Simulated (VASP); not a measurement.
VASP runs on Sm2S3 (a trial cell in the Bi2Te3 structure, space group R-3m) share one base input (PBE GGA, plane waves, VASP's PBE PAW potentials (set 64)) and change the settings named in each case.

POSCAR:
```
Sm2S3
1
    1.9387770000     1.1193540000     8.9999830000
   -1.9387770000     1.1193540000     8.9999830000
    0.0000000000    -2.2387070000     8.9999830000
Sm S
2 3
Direct
  0.3990000000   0.3990000000   0.3990000000
  0.6010000000   0.6010000000   0.6010000000
  0.0000000000   0.0000000000   0.0000000000
  0.2080000000   0.2080000000   0.2080000000
  0.7920000000   0.7920000000   0.7920000000
```

INCAR:
```
! general
SYSTEM  = Sm2S3
PREC    = Accurate
ENCUT   = 400
LREAL   = .FALSE.
LASPH   = .TRUE.

! electronic loop
EDIFF   = 1E-6
NELM    = 100
ALGO    = Normal
LMAXMIX = 6

! smearing
ISMEAR  = 0
SIGMA   = 0.05

! functional
GGA     = PE

! ions
ISIF    = 2

! output
LWAVE   = .FALSE.
LCHARG  = .FALSE.
```

KPOINTS:
```
Automatic mesh
0
Gamma
6 6 6
0 0 0
```

POTCAR, in this order: Sm_3 S (PBE.64 set). Program: vasp_std.

| change | E(σ→0) (eV/atom) | largest force (eV/Å) | gap on the mesh (eV) | −TS (eV) |
|---|---|---|---|---|
| base run | -6.0791 | 2.187 | 0.58 | 0.0000 |
| NELECT = 39.5 | -6.4048 | 1.489 | 0.00 | -0.0079 |
| NELECT = 39.9 | -6.1467 | 2.055 | 0.00 | -0.0022 |
| NELECT = 39.98 | -6.0930 | 2.162 | 0.00 | -0.0006 |
| NELECT = 40.02 | -6.0626 | 2.173 | 0.00 | -0.0003 |
| NELECT = 40.1 | -5.9939 | 2.129 | 0.00 | -0.0010 |
| NELECT = 40.5 | -5.6306 | 1.918 | 0.00 | 0.0000 |
 Charged cells carry a uniform compensating background. Their total energies depend on the arbitrary zero of the average potential, so the differences between electron counts don't show which charge is more stable. The zero −TS at NELECT = 40.5 comes from the coarse mesh, on which no level lies close enough to the Fermi level to be partly filled. The 4f electrons are frozen in the core of the lanthanide potential, so 4f levels, which can set the real gap, and their magnetism are missing.

Left out are runs that ran out of time, are held back, or changed the cell or the kind of run, fixed moments of cells without a moment, rows past the twelfth, gaps on odd meshes, pressures of charged cells and columns that move by less than the noise.

The structure was generated: Sm2S3 was put into the Bi2Te3 type (R-3m), which need not be its known phase. The cell was not relaxed at this level, forces remain on its atoms.
